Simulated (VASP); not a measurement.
# The low-index faces of Pd

Aim: compare the low-index faces of Pd at one level of theory.

Calculated with VASP 6.6.1; PBEsol; plane waves and PAW (Pd).

## 1. Set-up

Symmetry: Fm-3m, No. 225, cubic system. Conventional cell: a = 3.890 Å, b = 3.890 Å, c = 3.890 Å, α = 90.00°, β = 90.00°, γ = 90.00°. Pd has 12 Pd at 2.75 Å nearest.

## 2. The bulk reference, job relaxation, k-mesh 17×17×17

The bulk crystal is relaxed first, so that the slabs are cut at this functional's lattice.

INCAR reads:

```
SYSTEM = Pd
PREC = Accurate
ENCUT = 420
EDIFF = 1E-06
NELM = 120
ISMEAR = 1
SIGMA = 0.15
LREAL = .FALSE.
ALGO = Normal
GGA = PS
NBANDS = 11
LASPH = .TRUE.
LORBIT = 11
LWAVE = .FALSE.
LCHARG = .FALSE.
KPAR = 4
IBRION = 2
NSW = 30
ISIF = 3
EDIFFG = -0.01
POTIM = 0.4
```

POSCAR reads:

```
Pd
1.0
    0.0000000000      1.9450000000      1.9450000000
    1.9450000000      0.0000000000      1.9450000000
    1.9450000000      1.9450000000      0.0000000000
Pd
1
Direct
    0.0000000000      0.0000000000      0.0000000000
```

KPOINTS reads:

```
Automatic mesh
0
Gamma
17 17 17
0 0 0
```

The projector-augmented-wave data sets are Pd (PBE family, release 64).

The run is started by

```sh
> mpirun -np 4 vasp_std
```

What it wrote:

```text
[banner, memory and clock lines left out]
running    4 mpi-ranks, on    1 nodes
 distrk:  each k-point on    1 cores,    4 groups
 distr:  one band on    1 cores,    1 groups

 POSCAR found type information on POSCAR Pd
 POSCAR found :  1 types and       1 ions
|                                                                             |
|               ----> ADVICE to this user running VASP <----                  |
|                                                                             |
|     You enforced a specific xc type in the INCAR file but a different       |
|     [... a line on the potential file left out ...]
|     I HOPE YOU KNOW WHAT YOU ARE DOING!                                     |
|                                                                             |

 LDA part: xc-table for (Slater+PW92), standard interpolation
 POSCAR, INCAR and KPOINTS ok, starting setup
 FFT: planning ... GRIDC
 FFT: planning ... GRID_SOFT
 FFT: planning ... GRID
 WAVECAR not read
 entering main loop
       N       E                     dE             d eps       ncg     rms          rms(c)
DAV:   1     0.358185462716E+02    0.35819E+02   -0.45026E+03  3665   0.707E+02
DAV:   2    -0.587369795584E+01   -0.41692E+02   -0.40362E+02  4179   0.165E+02
DAV:   3    -0.634713359913E+01   -0.47344E+00   -0.47187E+00  4323   0.188E+01
DAV:   4    -0.634933121940E+01   -0.21976E-02   -0.21974E-02  4402   0.137E+00
DAV:   5    -0.634935518505E+01   -0.23966E-04   -0.23967E-04  4802   0.127E-01    0.839E+00
DAV:   6    -0.597029813243E+01    0.37906E+00   -0.15732E+00  4440   0.102E+01    0.371E+00
DAV:   7    -0.595908767729E+01    0.11210E-01   -0.34608E-02  4762   0.116E+00    0.196E+00
DAV:   8    -0.595445120655E+01    0.46365E-02   -0.20917E-03  4471   0.450E-01    0.131E-01
DAV:   9    -0.595438504599E+01    0.66161E-04   -0.29176E-04  4848   0.144E-01    0.147E-02
DAV:  10    -0.595439056878E+01   -0.55228E-05   -0.41435E-06  4549   0.182E-02    0.114E-02
DAV:  11    -0.595438992177E+01    0.64701E-06   -0.18918E-07  3071   0.414E-03
   1 F= -.59543899E+01 E0= -.59529392E+01  d E =-.595439E+01
 curvature:   0.00 expect dE= 0.000E+00 dE for cont linesearch  0.000E+00
 trial: gam= 0.00000 g(F)=  0.713E-62 g(S)=  0.771E-02 ort = 0.000E+00 (trialstep = 0.100E+01)
 search vector abs. value=  0.771E-02
 bond charge predicted
       N       E                     dE             d eps       ncg     rms          rms(c)
DAV:   1    -0.606616702461E+01   -0.11178E+00   -0.20191E+00  4080   0.137E+01    0.236E+00
DAV:   2    -0.595445344677E+01    0.11171E+00   -0.49046E-01  4365   0.554E+00    0.473E-01
DAV:   3    -0.595369924059E+01    0.75421E-03   -0.52693E-03  4927   0.463E-01    0.289E-01
DAV:   4    -0.595384043790E+01   -0.14120E-03   -0.13952E-03  4359   0.291E-01    0.363E-02
DAV:   5    -0.595382920826E+01    0.11230E-04   -0.35756E-05  4472   0.529E-02    0.128E-02
DAV:   6    -0.595383129397E+01   -0.20857E-05   -0.11250E-06  4796   0.719E-03    0.871E-04
DAV:   7    -0.595383134937E+01   -0.55404E-07   -0.71551E-08  2928   0.186E-03
   2 F= -.59538313E+01 E0= -.59525122E+01  d E =0.558572E-03
 trial-energy change:    0.000559  1 .order    0.000746   -0.007705    0.009197
 step:   0.4724(harm=  0.4559)  dis= 0.00000  next Energy=    -5.956230 (dE=-0.184E-02)
 bond charge predicted
       N       E                     dE             d eps       ncg     rms          rms(c)
DAV:   1    -0.598877832356E+01   -0.34947E-01   -0.56932E-01  4134   0.733E+00    0.124E+00
DAV:   2    -0.595627746228E+01    0.32501E-01   -0.15569E-01  4218   0.305E+00    0.335E-01
DAV:   3    -0.595621077362E+01    0.66689E-04   -0.45586E-04  4567   0.158E-01    0.203E-01
DAV:   4    -0.595624094653E+01   -0.30173E-04   -0.34187E-04  4406   0.125E-01    0.107E-02
DAV:   5    -0.595624222948E+01   -0.12830E-05   -0.27928E-06  4420   0.134E-02    0.707E-03
DAV:   6    -0.595624316260E+01   -0.93312E-06   -0.31775E-07  4182   0.402E-03
   3 F= -.59562432E+01 E0= -.59548556E+01  d E =-.185324E-02
 curvature:  -0.23 expect dE=-0.775E-10 dE for cont linesearch -0.775E-10
 trial: gam=-0.00021 g(F)=  0.117E-64 g(S)=  0.340E-09 ort = 0.162E-05 (trialstep = 0.894E+00)
 search vector abs. value=  0.100E-09
 reached required accuracy - stopping structural energy minimisation
```

It took 9.4 s on 4 MPI ranks of AMD EPYC 7R43, shared host; peak memory 0.44 GiB; 36 s of CPU time.

The logs omit lines about the potential files and the build; timing stands in the text.

Parts of OUTCAR (step 2):

```text
ion  position               nearest neighbor table
   1  0.000  0.000  0.000-

  LATTYP: Found a face centered cubic cell.
 ALAT       =     3.8900000000

 Subroutine GETGRP returns: Found 48 space group operations
 (whereof 48 operations were pure point group operations)

The static configuration has the point symmetry O_h .

 Found    165 irreducible k-points:

   k-points           NKPTS =    165   k-points in BZ     NKDIM =    165   number of bands    NBANDS=     11

   dimension x,y,z NGX =    18 NGY =   18 NGZ =   18
   dimension x,y,z NGXF=    36 NGYF=   36 NGZF=   36

   ENCUT  =  420.0 eV  30.87 Ry    5.56 a.u.   4.60  4.60  4.60*2*pi/ulx,y,z

   NELECT =      10.0000    total number of electrons

 k-points in reciprocal lattice and weights: Automatic mesh
   0.00000000  0.00000000  0.00000000       0.000
   0.05882353  0.00000000  0.00000000       0.002
   0.11764706  0.00000000  0.00000000       0.002
   0.17647059  0.00000000  0.00000000       0.002
   0.23529412  0.00000000  0.00000000       0.002
   0.29411765  0.00000000  0.00000000       0.002
   0.35294118  0.00000000  0.00000000       0.002
   0.41176471  0.00000000  0.00000000       0.002
   0.47058824  0.00000000  0.00000000       0.002
[...]
-0.29411765  0.47058824  0.17647059       0.005
  -0.29411765  0.47058824  0.23529412       0.005

 average (electrostatic) potential at core
       1 -70.2769

 E-fermi :   9.8747

 k-point     1 :       0.0000    0.0000    0.0000
  band No.  band energies     occupation
    ...
      2       6.9606      2.00000
      3       6.9606      2.00000
      4       6.9606      2.00000
      5       8.6381      2.00000
      6       8.6381      2.00000
      7      27.0354      0.00000
      8      31.9010      0.00000
      9      31.9010      0.00000
     10      31.9010      0.00000
     11      35.9130      0.00000

 k-point     2 :       0.0588    0.0000    0.0000
  band No.  band energies     occupation
    ...
      2       6.9137      2.00000
      3       7.0057      2.00000
      4       7.0057      2.00000
      5       8.6159      2.00000
      6       8.6159      2.00000
      7      27.1766      0.00000
      8      31.0594      0.00000
      9      32.0520      0.00000
     10      32.0520      0.00000
     11      35.9585      0.00000

 k-point     3 :       0.1176    0.0000    0.0000
  band No.  band energies     occupation
    ...
      2       6.7996      2.00000
      3       7.1213      2.00000
      4       7.1213      2.00000
      5       8.5719      2.00000
      6       8.5719      2.00000
      7      27.4829      0.00000
      8      29.4036      0.00000
      9      32.4787      0.00000
     10      32.4787      0.00000
     11      35.9821      0.00000

  Total       -0.0000542     -0.0000542     -0.0000542      0.0000000      0.0000000      0.0000000
  in kB       -0.0059881     -0.0059881     -0.0059881      0.0000000      0.0000000      0.0000000
  external PRESSURE =      -0.0059881 kB  Pullay stress =       0.0000000 kB

  energy-cutoff  :      420.00
  volume of cell :       14.51
      direct lattice vectors                 reciprocal lattice vectors
     0.000000000  1.935851304  1.935851304    -0.258284301  0.258284301  0.258284301
     1.935851304  0.000000000  1.935851304     0.258284301 -0.258284301  0.258284301
     1.935851304  1.935851304 -0.000000000     0.258284301  0.258284301 -0.258284301

 POSITION                                       TOTAL-FORCE (eV/Angst)
 -----------------------------------------------------------------------------------
      0.00000      0.00000      0.00000         0.000000      0.000000      0.000000
 -----------------------------------------------------------------------------------
    total drift:                                0.000000     -0.000000      0.000000

  FREE ENERGIE OF THE ION-ELECTRON SYSTEM (eV)
  ---------------------------------------------------
  free  energy   TOTEN  =        -5.9562431626 eV

  energy  without entropy=       -5.9520805242  energy(sigma->0) =       -5.95485562

 reached required accuracy - stopping structural energy minimisation

 total charge
# of ion       s       p       d       tot
------------------------------------------
    1        0.493   0.504   8.463   9.459

[... 3 further parts left out ...]
```

CONTCAR:

```
Pd
   1.00000000000000
     0.0000000000000000    1.9358513040142613    1.9358513040142613
     1.9358513040142613    0.0000000000000000    1.9358513040142613
     1.9358513040142613    1.9358513040142613   -0.0000000000000000
  Pd
     1
Direct
     0.0000000000000000    0.0000000000000000    0.0000000000000000
```

The PAW data sets were made with PBE, which is usual practice but a small mismatch for other functionals. The run keeps the 48 symmetry operations of its start, so it cannot find a distortion of lower symmetry.

Step by step:

```csv
step,energy less that of the first step (eV),largest force (eV/Å),pressure (GPa),volume (Å³)
1,0.0000,0.0000,-2.81,14.72
2,0.0006,0.0000,3.45,14.28
3,-0.0019,0.0000,0.00,14.51
```

```csv
"conventional cell, symmetrised",before,after,change
a (Å),3.890,3.872,-0.5 %
b (Å),3.890,3.872,-0.5 %
c (Å),3.890,3.872,-0.5 %
volume (Å³/atom),14.72,14.51,-1.4 %
```

The relaxed structure:

```
Pd
1.0
     0.00000    1.93585    1.93585
     1.93585    0.00000    1.93585
     1.93585    1.93585    0.00000
Pd
1
Direct
  0.00000 0.00000 0.00000
```

This step gave:

```
electronic cycles       : 24
electrons               : 10
free energy (TOTEN)     : -5.956 eV
energy at zero smearing : -5.955 eV
Fermi energy            : 9.875 eV
metallic                : yes
```

The run ended after 3 ionic steps, 0.002 eV below its first step, once forces and stress met EDIFFG = -0.01.

Energy at zero smearing: -5.95486 eV.

## 3. The bulk reference, job self-consistent run, k-mesh 21×21×21

INCAR reads:

```
SYSTEM = Pd
PREC = Normal
ENCUT = 320
EDIFF = 1E-06
NELM = 120
ISMEAR = 1
SIGMA = 0.15
LREAL = .FALSE.
ALGO = Fast
GGA = PS
NBANDS = 11
LASPH = .TRUE.
LORBIT = 11
LWAVE = .FALSE.
LCHARG = .FALSE.
KPAR = 4
```

POSCAR reads:

```
Pd
1.0
    0.0000000000      1.9358513040      1.9358513040
    1.9358513040      0.0000000000      1.9358513040
    1.9358513040      1.9358513040      0.0000000000
Pd
1
Direct
    0.0000000000      0.0000000000      0.0000000000
```

KPOINTS reads:

```
Automatic mesh
0
Gamma
21 21 21
0 0 0
```

The run is started by

```sh
> mpirun -np 4 vasp_std
```

What it wrote:

```text
[banner, memory and clock lines left out]
running    4 mpi-ranks, on    1 nodes
 distrk:  each k-point on    1 cores,    4 groups
 distr:  one band on    1 cores,    1 groups

 POSCAR found type information on POSCAR Pd
 POSCAR found :  1 types and       1 ions
 [... a notice as in an earlier step ...]

 LDA part: xc-table for (Slater+PW92), standard interpolation
 POSCAR, INCAR and KPOINTS ok, starting setup
 FFT: planning ... GRIDC
 FFT: planning ... GRID_SOFT
 FFT: planning ... GRID
 WAVECAR not read
 entering main loop
       N       E                     dE             d eps       ncg     rms          rms(c)
DAV:   1     0.274347105965E+02    0.27435E+02   -0.37814E+03  6476   0.558E+02
DAV:   2    -0.600158869316E+01   -0.33436E+02   -0.32380E+02  7185   0.143E+02
DAV:   3    -0.634776623514E+01   -0.34618E+00   -0.34538E+00  7518   0.154E+01
DAV:   4    -0.634938549409E+01   -0.16193E-02   -0.16191E-02  7615   0.111E+00
DAV:   5    -0.634940252126E+01   -0.17027E-04   -0.17028E-04  8232   0.100E-01    0.865E+00
RMM:   6    -0.598532029790E+01    0.36408E+00   -0.49159E-01  6616   0.643E+00    0.389E+00
RMM:   7    -0.597211722759E+01    0.13203E-01   -0.82381E-03  7668   0.993E-01    0.205E+00
RMM:   8    -0.596743280038E+01    0.46844E-02   -0.13953E-03  7604   0.338E-01    0.117E-01
RMM:   9    -0.596743107830E+01    0.17221E-05   -0.16372E-04  8453   0.988E-02    0.238E-02
RMM:  10    -0.596743750949E+01   -0.64312E-05   -0.40066E-05  8206   0.447E-02    0.968E-03
RMM:  11    -0.596743855586E+01   -0.10464E-05   -0.11734E-05  7856   0.219E-02    0.539E-03
RMM:  12    -0.596743890419E+01   -0.34833E-06   -0.28688E-06  6467   0.128E-02
   1 F= -.59674389E+01 E0= -.59668427E+01  d E =-.178876E-02
```

It took 3.6 s on 4 MPI ranks; peak memory 0.35 GiB; 12 s of CPU time.

From OUTCAR (step 3):

```text
  LATTYP: Found a face centered cubic cell.
 ALAT       =     3.8717026080

The static configuration has the point symmetry O_h .

 Found    286 irreducible k-points:

   k-points           NKPTS =    286   k-points in BZ     NKDIM =    286   number of bands    NBANDS=     11

   dimension x,y,z NGX =    12 NGY =   12 NGZ =   12
   dimension x,y,z NGXF=    24 NGYF=   24 NGZF=   24

   ENCUT  =  320.0 eV  23.52 Ry    4.85 a.u.   3.99  3.99  3.99*2*pi/ulx,y,z

   NELECT =      10.0000    total number of electrons

 E-fermi :   9.9139

 k-point     1 :       0.0000    0.0000    0.0000
  band No.  band energies     occupation
    ...
      2       6.9811      2.00000
      3       6.9811      2.00000
      4       6.9811      2.00000
      5       8.6592      2.00000
      6       8.6592      2.00000
      7      27.0342      0.00000
      8      31.8980      0.00000
      9      31.8980      0.00000
     10      31.8980      0.00000
     11      37.2589      0.00000

 k-point     2 :       0.0476    0.0000    0.0000
  band No.  band energies     occupation
    ...
      2       6.9496      2.00000
      3       7.0109      2.00000
      4       7.0109      2.00000
      5       8.6441      2.00000
      6       8.6441      2.00000
      7      27.1288      0.00000
      8      31.3184      0.00000
      9      31.9976      0.00000
     10      31.9976      0.00000
     11      37.6317      0.00000

  Total       -0.0496174     -0.0496174     -0.0496174     -0.0000000      0.0000000      0.0000000
  in kB       -5.4789676     -5.4789676     -5.4789676     -0.0000000      0.0000000      0.0000000
  external PRESSURE =      -5.4789676 kB  Pullay stress =       0.0000000 kB

  energy-cutoff  :      320.00
  volume of cell :       14.51
      direct lattice vectors                 reciprocal lattice vectors
     0.000000000  1.935851304  1.935851304    -0.258284301  0.258284301  0.258284301
     1.935851304  0.000000000  1.935851304     0.258284301 -0.258284301  0.258284301
     1.935851304  1.935851304  0.000000000     0.258284301  0.258284301 -0.258284301

 POSITION                                       TOTAL-FORCE (eV/Angst)
 -----------------------------------------------------------------------------------
      0.00000      0.00000      0.00000         0.000000      0.000000      0.000000
 -----------------------------------------------------------------------------------
    total drift:                               -0.000000     -0.000000     -0.000000

  FREE ENERGIE OF THE ION-ELECTRON SYSTEM (eV)
  ---------------------------------------------------
  free  energy   TOTEN  =        -5.9674389042 eV

  energy  without entropy=       -5.9656501451  energy(sigma->0) =       -5.96684265

 total charge
# of ion       s       p       d       tot
------------------------------------------
    1        0.491   0.501   8.459   9.451

[... 2 parts as in an earlier step ...]

[... 6 further parts left out ...]
```

This step gave:

- electronic cycles: 12
- free energy (TOTEN): -5.967 eV
- energy at zero smearing: -5.967 eV
- Fermi energy: 9.914 eV

Energy at zero smearing: -5.96684 eV.

The run ends at a pressure of -0.55 GPa.

(Part 1 of 4 ends here.)

[Lines on the potential files, build, host, timing and source positions are cut from VASP's logs without a mark.]

[Logs are printed without paths, hosts, clocks, repeated set-up lines and the standing remarks that a program may print on its own settings, such as how far it seeks lower states.]

[Hosts, paths, dates, database ids (printed as entryN), source tags and the programs' standing remarks are cut or masked in the printed files.]

[Runs that stopped without an error message from VASP are left out.]

[In band tables of VASP the shares of atoms and orbitals are scaled to a sum of 1 inside the atoms' spheres.]
